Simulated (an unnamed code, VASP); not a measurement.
# Cross-check of Zr2WCSeSO2 between VASP and the unnamed code

Aim: how closely do two programs agree when they are given the same cell, functional and k mesh? Of the first pair: The structure shown is the start of the unnamed-code relaxation below; VASP solves that cell, so the two are compared at the walk's first step.

Calculated with the unnamed code; plane waves, with VASP 6.6.1 beside it; PBE with D3(BJ).

## 1. Starting point

The cell holds 8 atoms: 1 W, 1 S, 1 Se, 1 C, 2 Zr and 2 O. Cell: a = 3.281 Å, b = 3.281 Å, c = 48.400 Å, α = 90.0°, β = 90.0°, γ = 120.0°. Vacuum lies along c.

## 2. The unnamed code: relaxation, PBE with D3(BJ)

The unnamed code runs on its PAW soft_1 files.

The two programs are compared at the cell with which this relaxation starts, whose forces are those of its first step.

File input.yaml:

```yaml
crystal:
  lattice:
    - [3.28125, 0.0, 0.0]
    - [-1.640625, 2.8416458562, 0.0]
    - [0.0, 0.0, 48.4]
  atoms:
    - { symbol: W, position: [0.3333333333, 0.6666666667, 0.4240702479] }
    - { symbol: S, position: [0.6666666667, 0.3333333333, 0.4575413223] }
    - { symbol: Se, position: [0.6666666667, 0.3333333333, 0.3905991736] }
    - { symbol: C, position: [0.3333333333, 0.6666666667, 0.5629132231] }
    - { symbol: Zr, position: [0.6666666667, 0.3333333333, 0.5897727273] }
    - { symbol: Zr, position: [0.0, 0.0, 0.536053719] }
    - { symbol: O, position: [0.0, 0.0, 0.6094008264] }
    - { symbol: O, position: [0.6666666667, 0.3333333333, 0.5164256198] }
  periodic: [true, true, false]
kpoints:
  mp_grid: { grid: [9, 9, 1] }
hamiltonian:
  xc: pbe
  dispersion: d3bj
  pseudopotentials: { kind: paw, paw: { folder: soft_1 } }
scf:
  occupations: { method: fermi_dirac, width: 0.02 }
relax:
  f_tol: 0.01
  max_steps: 100
  cell: {}
```

The run is started by

```console
> dft run input.yaml --threads 8 --pin off --max-ram 17510MiB --backend cpu --events-out ev --progress --plain --runs-dir out
```

Numbers of over 12 decimals in the logs are rounded to 6 here.

What it wrote:

```text
Engine: dft, aarch64-unknown-linux-gnu
Pseudopotentials: kind: paw
Pseudopotential: W, paw, valence charge 14, recommended cutoff 420 eV (normal), soft_1/W.paw
Pseudopotential: S, paw, valence charge 6, recommended cutoff 420 eV (normal), soft_1/S.paw
Pseudopotential: Se, paw, valence charge 16, recommended cutoff 420 eV (normal), soft_1/Se.paw
Pseudopotential: C, paw, valence charge 4, recommended cutoff 420 eV (normal), soft_1/C.paw
Pseudopotential: Zr, paw, valence charge 12, recommended cutoff 420 eV (normal), soft_1/Zr.paw
Pseudopotential: O, paw, valence charge 6, recommended cutoff 420 eV (normal), soft_1/O.paw
Functional definition: PBE
  parameter kappa = 0.804
  parameter beta = 0.066725
  exchange = pbe_x(kappa = kappa, mu = beta*pi^2/3)
  correlation = pbe_c(beta = beta)
Crystal: 8 atoms, lattice volume = 451.289 Å³
Basis set: ecut = 420 eV, 9017 PW (Γ), exchange–correlation on 48×48×648 points (8 copies of the dense FFT grid, shifted against one another)
Bands: 46, of which v1, the nominal top of the filled ones, is band 38 counted from 1 (37 counted from 0)
Symmetry: 6 space group operations
Space group: P3m1 (ITA 156), of the structure as read, at distance tolerance 7.7e-5 Å
k-points: 12 of 81 (time reversal used)
Non-local potential: W, projectors of the file, l = 0: 3, l = 1: 2, l = 2: 2, l = 3: 1
Non-local potential: S, projectors of the file, l = 0: 2, l = 1: 2, l = 2: 1
Non-local potential: Se, projectors of the file, l = 0: 2, l = 1: 2, l = 2: 3, l = 3: 1
Non-local potential: C, projectors of the file, l = 0: 2, l = 1: 2, l = 2: 1
Non-local potential: Zr, projectors of the file, l = 0: 3, l = 1: 2, l = 2: 2, l = 3: 1
Non-local potential: O, projectors of the file, l = 0: 2, l = 1: 2, l = 2: 1
PAW form: soft (Blöchl's): semilocal exchange-correlation on the pseudo side does not see the compensation charge
PAW one-centre angular grid: W, 590 points (default); XC on 64 Gauss nodes
PAW one-centre angular grid: S, 110 points (default); XC on 64 Gauss nodes
PAW one-centre angular grid: Se, 590 points (default); XC on 64 Gauss nodes
PAW one-centre angular grid: C, 110 points (default); XC on 64 Gauss nodes
PAW one-centre angular grid: Zr, 590 points (default); XC on 64 Gauss nodes
PAW one-centre angular grid: O, 110 points (default); XC on 64 Gauss nodes
Initial wavefunctions: pseudopotential atomic-orbital guess
Functional: x = pbe(κ = 0.804, μ = 0.219515), c = pbe(β = 0.066725)
SCF iter   1: F=—  HF=-26528.732121 eV  |F-HF|=—  |Δ(HF+E_count)|=         —  Δρ=7.08e-2  dr2=1.13e2  ethr=3.10e-3  ⟨swp⟩=12.8  Hψ=3625  notcnv=0
preconditioner: auto → LDOS  [insulator: Δε(μ)=0.059 eV  Ē_g=8.645 eV  σ=0.020 eV  W_gap=0.58  n_scr=30 (ndim 8)  ℏωp=10.8 eV  f_vac=0.705  D(μ)=5.84/eV (n_scr^D=22)  ε∞_Penn≈2.6  β→1.0]
SCF iter   2: F=—  HF=-26524.751544 eV  |F-HF|=—  |Δ(HF+E_count)|=    3.98e0  Δρ=6.48e-2  dr2=2.02e1  ethr=3.10e-3  ⟨swp⟩=6.8  Hψ=1886  notcnv=0  defer=24
SCF iter   3: F=—  HF=-26521.018064 eV  |F-HF|=—  |Δ(HF+E_count)|=    3.73e0  Δρ=1.66e-2  dr2=1.99e0  ethr=3.10e-3  ⟨swp⟩=5.2  Hψ=1646  notcnv=0  defer=23
SCF iter   4: F=—  HF=-26520.643197 eV  |F-HF|=—  |Δ(HF+E_count)|=   3.75e-1  Δρ=3.59e-3  dr2=2.10e-1  ethr=2.61e-3  ⟨swp⟩=3.1  Hψ=1009  notcnv=0  defer=23
SCF iter   5: F=—  HF=-26520.644822 eV  |F-HF|=—  |Δ(HF+E_count)|=   1.62e-3  Δρ=1.54e-3  dr2=5.88e-2  ethr=2.76e-4  ⟨swp⟩=4.2  Hψ=1231  notcnv=0  defer=26
SCF iter   6: F=—  HF=-26520.641072 eV  |F-HF|=—  |Δ(HF+E_count)|=   3.75e-3  Δρ=6.37e-4  dr2=2.70e-2  ethr=7.74e-5  ⟨swp⟩=3.9  Hψ=863  notcnv=0  defer=26
SCF iter   7: F=—  HF=-26520.640335 eV  |F-HF|=—  |Δ(HF+E_count)|=   7.37e-4  Δρ=3.75e-4  dr2=1.72e-2  ethr=3.55e-5  ⟨swp⟩=2.8  Hψ=713  notcnv=0  defer=26
SCF iter   8: F=—  HF=-26520.639991 eV  |F-HF|=—  |Δ(HF+E_count)|=   3.44e-4  Δρ=2.80e-4  dr2=1.38e-2  ethr=2.26e-5  ⟨swp⟩=1.5  Hψ=619  notcnv=0  defer=26
SCF iter   9: F=—  HF=-26520.639236 eV  |F-HF|=—  |Δ(HF+E_count)|=   7.55e-4  Δρ=2.49e-4  dr2=9.06e-3  ethr=1.82e-5  ⟨swp⟩=2.2  Hψ=599  notcnv=0  defer=28
SCF iter  10: F=—  HF=-26520.637840 eV  |F-HF|=—  |Δ(HF+E_count)|=   1.40e-3  Δρ=3.20e-4  dr2=2.77e-3  ethr=1.19e-5  ⟨swp⟩=4.1  Hψ=817  notcnv=0  defer=26
SCF iter  11: F=—  HF=-26520.637493 eV  |F-HF|=—  |Δ(HF+E_count)|=   3.47e-4  Δρ=1.97e-4  dr2=8.59e-4  ethr=3.65e-6  ⟨swp⟩=3.7  Hψ=940  notcnv=0  defer=24
SCF iter  12: F=—  HF=-26520.637427 eV  |F-HF|=—  |Δ(HF+E_count)|=   6.56e-5  Δρ=7.05e-5  dr2=5.81e-5  ethr=1.13e-6  ⟨swp⟩=2.6  Hψ=808  notcnv=0  defer=24
SCF iter  13: F=—  HF=-26520.637506 eV  |F-HF|=—  |Δ(HF+E_count)|=   7.94e-5  Δρ=1.64e-5  dr2=1.20e-6  ethr=7.65e-8  ⟨swp⟩=3.0  Hψ=947  notcnv=0  defer=24
SCF iter  14: F=—  HF=-26520.637507 eV  |F-HF|=—  |Δ(HF+E_count)|=   5.58e-7  Δρ=1.18e-5  dr2=1.32e-6  ethr=1.58e-9  ⟨swp⟩=4.1  Hψ=1272  notcnv=0  defer=24
[...]
SCF 5 converged in 9 iterations: F = -26521.015576 eV  dr2 = 4.60e-8
relax step   5: F+E_penalty+E_count = -26521.01557634 eV  Δ(F+E_penalty+E_count) = -3.467e-4 eV  max|allowed force component| = 4.512e-2 eV/Å  Δτ_max = 0.0290 Å  P = -0.169 N/m  Ω = 448.243 Å³  energy of the carried Pulay correction = +8.139e-4 eV  fix = [c, alpha, beta]  reactions: c -0.000 N/m  (9 SCF iters, dr2 threshold 2.35e-7 eV, accepted)
[...]
relax step   6: F+E_penalty+E_count = -26521.01585469 eV  Δ(F+E_penalty+E_count) = -2.783e-4 eV  max|allowed force component| = 1.293e-2 eV/Å  Δτ_max = 0.0063 Å  P = -0.016 N/m  Ω = 447.817 Å³  energy of the carried Pulay correction = +9.282e-4 eV  fix = [c, alpha, beta]  reactions: c -0.000 N/m  (7 SCF iters, dr2 threshold 1.27e-7 eV, accepted)
[...]
relax step   7: F+E_penalty+E_count = -26521.01586619 eV  Δ(F+E_penalty+E_count) = -1.151e-5 eV  max|allowed force component| = 6.835e-4 eV/Å  Δτ_max = 0.0008 Å  P = -0.002 N/m  Ω = 447.796 Å³  energy of the carried Pulay correction = +9.339e-4 eV  fix = [c, alpha, beta]  reactions: c -0.000 N/m  (7 SCF iters, dr2 threshold 1.04e-8 eV, accepted)
[...]
relax step   8: F+E_penalty+E_count = -26521.01492732 eV  Δ(F+E_penalty+E_count) = +9.389e-4 eV  max|allowed force component| = 7.808e-4 eV/Å  Δτ_max = 0.0000 Å  P = -0.024 N/m  Ω = 447.796 Å³  fix = [c, alpha, beta]  reactions: c -0.000 N/m  stress off target by 2.39e-2 N/m on what of the cell is left free  SCF on the basis re-selected at this cell (its energy is not comparable with the rows above)  (8 SCF iters)
basis re-selected at this cell: Δ(F+E_penalty+E_count) = +9.389e-4 eV, ΔP = -0.022 N/m vs the last step (what re-selecting the basis moved, of the pressure what is left beyond the Pulay correction that the steps carried, after the strain that the cell walked since its last selection, with what the two solves' SCF thresholds leave and, on support functions, any second-order correction that the steps lacked; it is no m [...]
SCF converged after 8 iterations
Free energy (F): -26521.014927 eV
Harris-Foulkes:  -26521.014927 eV  (|F-HF|=1.67e-10)
Internal energy: -26521.014927 eV  (E = F + TS)
E sigma→0 (E₀):  -26521.014927 eV
Fermi energy:    -4.671995 eV
--- Per-component energies (eV) ---
  E_band       = -2015.863817
  E_kinetic    = 1697.008332
  E_local      = -424698.877539  (includes V_loc(G=0)·N_el)
  E_nonlocal   = -72.241593
  E_hartree    = 211357.056099
  E_xc         = -944.986467
  E_vxc        = -1015.519746  (∫ρ·V_xc dr)
  E_paw        = -17667.510568  (= ΣΔE_a)
  E_vpaw       = -640.346680  (= ΣTr[D̂ρ^β])
  E_aug_tail   = 0.001289  (compensation charges beyond the density's cutoff)
  E_ewald      = 203810.794408
  E_disp       = -2.258887  (pairwise vdW)
  E_smearing   = -0.000000  (= −TS)
  E_closure    = 0.000000  (closes the sum)
  Σ components = -26521.014927   (vs F -26521.014927, Δ=0.00e0)
--- Forces (eV/Å), atoms counted from 1 ---
  atom   1  W      0.00000000    -0.00000000     0.00016377
  atom   2  S      0.00000000    -0.00000000    -0.00023915
  atom   3  Se     0.00000000     0.00000000     0.00000070
  atom   4  C      0.00000000    -0.00000000     0.00062114
  atom   5  Zr     0.00000000     0.00000000    -0.00048749
  atom   6  Zr     0.00000000    -0.00000000    -0.00078133
  atom   7  O      0.00000000     0.00000000     0.00011587
  atom   8  O      0.00000000    -0.00000000     0.00060191
  max |Σ_I F_I| component: 4.58e-6 eV/Å
--- 2D stress c σ (N/m, compression-positive) ---
       -0.023889       0.000000      -0.000000
        0.000000      -0.023889      -0.000000
       -0.000000      -0.000000      -0.000000
  P = ½ c Tr σ = -0.0239 N/m
--- Relaxed structure (7 steps of the walk, 7 accepted, 1 SCFs on fresh bases) ---
  F+E_penalty+E_count = -26521.01492732 eV   max|allowed force component| = 7.808e-4 eV/Å   (the final SCF, on the basis selected at the relaxed cell)
  cell:  # Å, volume = 447.7956 Å³
    - [3.268526, 0, 0]
    - [-1.634263, 2.830626, 0]
    - [0, 0, 48.4]
  atoms:
    - { symbol: W, position: [0.333333, 0.666667, 0.419664] }
    - { symbol: S, position: [0.666667, 0.333333, 0.451144] }
    - { symbol: Se, position: [0.666667, 0.333333, 0.384525] }
    - { symbol: C, position: [0.333333, 0.666667, 0.566266] }
    - { symbol: Zr, position: [0.666667, 0.333333, 0.595130] }
    - { symbol: Zr, position: [1.9562220732309284e-17, -9.251858538489021e-17, 0.537406] }
    - { symbol: O, position: [2.5647076164392874e-17, -9.251858538489068e-17, 0.614469] }
    - { symbol: O, position: [0.666667, 0.333333, 0.518172] }
```

Wall time 35 s (8 threads of Arm Neoverse V1, shared host); peak memory 1.3 GiB.

Reading the cycles: dr2 is the Hartree energy of the density residual (eV), the measure of convergence; HF is the Harris–Foulkes estimate of the energy, which meets the free energy F at convergence.

## 3. VASP: single point, PBE with D3(BJ), start cell, pair 1

The same cell, functional, mesh and smearing now go to VASP, with its own data sets.

Lines of VASP's logs that name or quote its potential files are left out.

File INCAR:

```
SYSTEM = Zr2WCSeSO2
PREC = Accurate
ENCUT = 520
EDIFF = 1E-06
NELM = 120
ISMEAR = -1
SIGMA = 0.02
LREAL = .FALSE.
ALGO = Normal
GGA = PE
IVDW = 12
NBANDS = 37
LASPH = .TRUE.
LORBIT = 11
LWAVE = .FALSE.
LCHARG = .FALSE.
ISIF = 2
LDIPOL = .TRUE.
IDIPOL = 3
DIPOL = 0.5 0.5 0.512
LVHAR = .TRUE.
GGA_COMPAT = .FALSE.
EFERMI = MIDGAP
NELMDL = -8
KPAR = 2
```

File POSCAR:

```
Zr2WCSeSO2
1.0
    3.2812500000      0.0000000000      0.0000000000
   -1.6406250000      2.8416460000      0.0000000000
    0.0000000000      0.0000000000     48.4000000000
W S Se C Zr O
1 1 1 1 2 2
Direct
    0.3333333920      0.6666667840      0.4240702479
    0.6666666080      0.3333332160      0.4575413223
    0.6666666080      0.3333332160      0.3905991736
    0.3333333920      0.6666667840      0.5629132231
    0.6666666080      0.3333332160      0.5897727273
    0.0000000000      0.0000000000      0.5360537190
    0.0000000000      0.0000000000      0.6094008264
    0.6666666080      0.3333332160      0.5164256198
```

File KPOINTS:

```
Automatic mesh
0
Gamma
9 9 1
0 0 0
```

Potentials, in the order of the species: W, S, Se, C, Zr_sv and O (PBE family, release 64).

The run is started by

```console
> mpirun -np 2 vasp_std
```

What it wrote:

```text
[banner, memory and clock lines left out]
running    2 mpi-ranks, on    1 nodes
 distrk:  each k-point on    1 cores,    2 groups
 distr:  one band on    1 cores,    1 groups

 POSCAR found type information on POSCAR W S SeC ZrO
 POSCAR found :  6 types and       8 ions
 LDA part: xc-table for (Slater+PW92), standard interpolation
 POSCAR, INCAR and KPOINTS ok, starting setup
 FFT: planning ... GRIDC
 FFT: planning ... GRID_SOFT
 FFT: planning ... GRID
 WAVECAR not read
 entering main loop
       N       E                     dE             d eps       ncg     rms          rms(c)
DAV:   1     0.577442599746E+03    0.57744E+03   -0.25511E+04  1040   0.125E+03
DAV:   2    -0.506873704430E+01   -0.58251E+03   -0.57248E+03  1242   0.326E+02
DAV:   3    -0.777130037236E+02   -0.72644E+02   -0.71947E+02  1262   0.114E+02
DAV:   4    -0.815640912825E+02   -0.38511E+01   -0.38402E+01  1448   0.249E+01
DAV:   5    -0.817241046208E+02   -0.16001E+00   -0.15997E+00  1376   0.353E+00
DAV:   6    -0.817270077479E+02   -0.29031E-02   -0.29028E-02  1355   0.586E-01
DAV:   7    -0.817271150878E+02   -0.10734E-03   -0.10734E-03  1352   0.962E-02
DAV:   8    -0.817271184013E+02   -0.33135E-05   -0.33134E-05  1387   0.184E-02    0.431E+01
DAV:   9    -0.131784313736E+03   -0.50057E+02   -0.24359E+02  1307   0.566E+01    0.523E+01
DAV:  10    -0.303576697687E+03   -0.17179E+03   -0.43333E+03  1554   0.863E+01    0.601E+01
DAV:  11    -0.516016143454E+02    0.25198E+03   -0.11034E+03  1356   0.924E+01    0.383E+01
DAV:  12    -0.714917059189E+02   -0.19890E+02   -0.26069E+02  1216   0.452E+01    0.158E+01
DAV:  13    -0.717710520470E+02   -0.27935E+00   -0.27791E+01  1195   0.223E+01    0.122E+01
DAV:  14    -0.703083058077E+02    0.14627E+01   -0.24087E+01  1304   0.113E+01    0.828E+00
[...]
DAV:  35    -0.694982688094E+02    0.43808E-04   -0.10613E-05  1112   0.338E-02    0.372E-02
DAV:  36    -0.694980776848E+02    0.19112E-03   -0.26834E-04  1235   0.165E-01    0.435E-02
DAV:  37    -0.694980814493E+02   -0.37645E-05   -0.66229E-05   922   0.281E-02    0.437E-02
DAV:  38    -0.694980993930E+02   -0.17944E-04   -0.47773E-06  1032   0.189E-02    0.414E-02
DAV:  39    -0.694981062724E+02   -0.68795E-05   -0.16348E-06   795   0.884E-03    0.403E-02
DAV:  40    -0.694981310449E+02   -0.24773E-04   -0.64197E-06  1048   0.248E-02    0.399E-02
DAV:  41    -0.694981891290E+02   -0.58084E-04   -0.41512E-05  1086   0.494E-02    0.628E-02
DAV:  42    -0.694981883117E+02    0.81729E-06   -0.94697E-06   939   0.131E-02
   1 F= -.71825540E+02 E0= -.71825540E+02  d E =-.786767E-06
```

Parts of OUTCAR (step 3):

```text
ion  position               nearest neighbor table
   1  0.333  0.667  0.424-   3 2.49   2 2.49   3 2.49   3 2.49   2 2.49   2 2.49
   2  0.667  0.333  0.458-   1 2.49   1 2.49   1 2.49
   3  0.667  0.333  0.391-   1 2.49   1 2.49   1 2.49
   4  0.333  0.667  0.563-   5 2.30   6 2.30   6 2.30   5 2.30   5 2.30   6 2.30
   5  0.667  0.333  0.590-   7 2.12   7 2.12   7 2.12   4 2.30   4 2.30   4 2.30   6 3.22   6 3.22
                             6 3.22
   6  0.000  0.000  0.536-   8 2.12   8 2.12   8 2.12   4 2.30   4 2.30   4 2.30   5 3.22   5 3.22
                             5 3.22
   7  0.000  0.000  0.609-   5 2.12   5 2.12   5 2.12
   8  0.667  0.333  0.516-   6 2.12   6 2.12   6 2.12

  LATTYP: Found a hexagonal cell.
 ALAT       =     3.2812500000
 C/A-ratio  =    14.7504761905

 Subroutine GETGRP returns: Found  6 space group operations
 (whereof  6 operations were pure point group operations)

The static configuration has the point symmetry C_3v.

 Found     12 irreducible k-points:

   k-points           NKPTS =     12   k-points in BZ     NKDIM =     12   number of bands    NBANDS=     37

   dimension x,y,z NGX =    24 NGY =   24 NGZ =  360
   dimension x,y,z NGXF=    48 NGYF=   48 NGZF=  720

   ENCUT  =  520.0 eV  38.22 Ry    6.18 a.u.   6.10  6.10 89.99*2*pi/ulx,y,z

   NELECT =      58.0000    total number of electrons

 k-points in reciprocal lattice and weights: Automatic mesh
   0.00000000  0.00000000  0.00000000       0.012
   0.11111111  0.00000000  0.00000000       0.074
   0.22222222 -0.00000000  0.00000000       0.074
   0.33333333  0.00000000  0.00000000       0.074
   0.44444444 -0.00000000  0.00000000       0.074
   0.11111111  0.11111111  0.00000000       0.074
   0.22222222  0.11111111  0.00000000       0.148
   0.33333333  0.11111111  0.00000000       0.148
   0.44444444  0.11111111  0.00000000       0.074
   0.22222222  0.22222222  0.00000000       0.074
   0.33333333  0.22222222  0.00000000       0.148
   0.33333333  0.33333333  0.00000000       0.025

 dipolmoment           0.000000      0.000000      0.008513 electrons x Angstroem

 average (electrostatic) potential at core
       1 -47.8386       2 -93.4321       3 -60.2786       4 -55.4125       5 -85.7302
       6 -85.7270       7 -77.5647       8 -77.5943

 E-fermi :  -1.8171

 k-point     1 :       0.0000    0.0000    0.0000
  band No.  band energies     occupation
    ...
     25      -3.4743      2.00000
     26      -3.3344      2.00000
     27      -2.7624      2.00000
     28      -2.7624      2.00000
     29      -2.0237      1.99993
     30      -0.7490      0.00000
     31      -0.7490      0.00000
     32      -0.0409      0.00000
     33       0.5026      0.00000
     34       0.5026      0.00000
    ...

 k-point     2 :       0.1111    0.0000    0.0000
  band No.  band energies     occupation
    ...
     25      -3.6156      2.00000
     26      -3.4720      2.00000
     27      -3.1626      2.00000
     28      -3.0610      2.00000
     29      -2.1614      2.00000
     30      -0.7571      0.00000
     31      -0.2314      0.00000
     32       0.1156      0.00000
     33       0.2951      0.00000
     34       0.5522      0.00000
    ...

 k-point     3 :       0.2222   -0.0000    0.0000
  band No.  band energies     occupation
    ...
     25      -3.9894      2.00000
     26      -3.6670      2.00000
     27      -3.5462      2.00000
     28      -3.2328      2.00000
     29      -2.6841      2.00000
     30      -1.1606      0.00000
     31       0.1002      0.00000
     32       0.3540      0.00000
     33       0.5389      0.00000
     34       0.7230      0.00000
    ...

 Edisp (eV)   -2.32735

  Total      -0.25136    -0.25136     5.90032     0.00000     0.00000     0.00000
  in kB      -0.89239    -0.89239    20.94748     0.00000     0.00000     0.00000
  external pressure =        6.39 kB  Pullay stress =        0.00 kB

  energy-cutoff  :      520.00
  volume of cell :      451.29
      direct lattice vectors                 reciprocal lattice vectors
     3.281250000  0.000000000  0.000000000     0.304761905  0.175954359  0.000000000
    -1.640625000  2.841646000  0.000000000     0.000000000  0.351908718  0.000000000
     0.000000000  0.000000000 48.400000000     0.000000000  0.000000000  0.020661157

 POSITION                                       TOTAL-FORCE (eV/Angst)
 -----------------------------------------------------------------------------------
      0.00000      1.89443     20.52500        -0.000000      0.000000      2.539265
      1.64062      0.94721     22.14500        -0.000000      0.000000     -1.756732
      1.64062      0.94721     18.90500        -0.000000      0.000000     -1.108568
      0.00000      1.89443     27.24500         0.000000      0.000000     -0.005876
      1.64062      0.94721     28.54500         0.000000      0.000000      2.332265
      0.00000      0.00000     25.94500        -0.000000      0.000000     -2.332284
      0.00000      0.00000     29.49500        -0.000000      0.000000     -0.109952
      1.64062      0.94721     24.99500         0.000000     -0.000000      0.441883
 -----------------------------------------------------------------------------------
    total drift:                                0.000000      0.001126      0.005029

  FREE ENERGIE OF THE ION-ELECTRON SYSTEM (eV)
  ---------------------------------------------------
  free  energy   TOTEN  =       -71.8255402942 eV

  energy  without entropy=      -71.8255395074  energy(sigma->0) =      -71.82553990

 vacuum level on the upper side and lower side of the slab         3.300         3.141

 total charge
# of ion       s       p       d       tot
------------------------------------------
    1        0.539   0.631   4.147   5.316
    2        1.364   2.313   0.000   3.677
    3        1.473   2.383   0.077   3.933
    4        0.882   1.574   0.000   2.456
    5        2.187   6.069   1.551   9.807
    6        2.187   6.069   1.555   9.810
    7        1.573   3.464   0.000   5.037
    8        1.576   3.462   0.000   5.038
--------------------------------------------------
tot         11.781  25.965   7.330  45.075

[... 3 further parts left out ...]
```

[end of part 1 of 2]

[Lines on the potential files, build, host, timing and source positions are cut from VASP's logs without a mark.]

[Logs are printed without paths, hosts, clocks, repeated set-up lines and the standing remarks that a program may print on its own settings, such as how far it seeks lower states.]

[Hosts, paths, dates, database ids (printed as entryN), source tags and the programs' standing remarks are cut or masked in the printed files.]

[VASP runs that did not converge can be left out without a line of their own.]
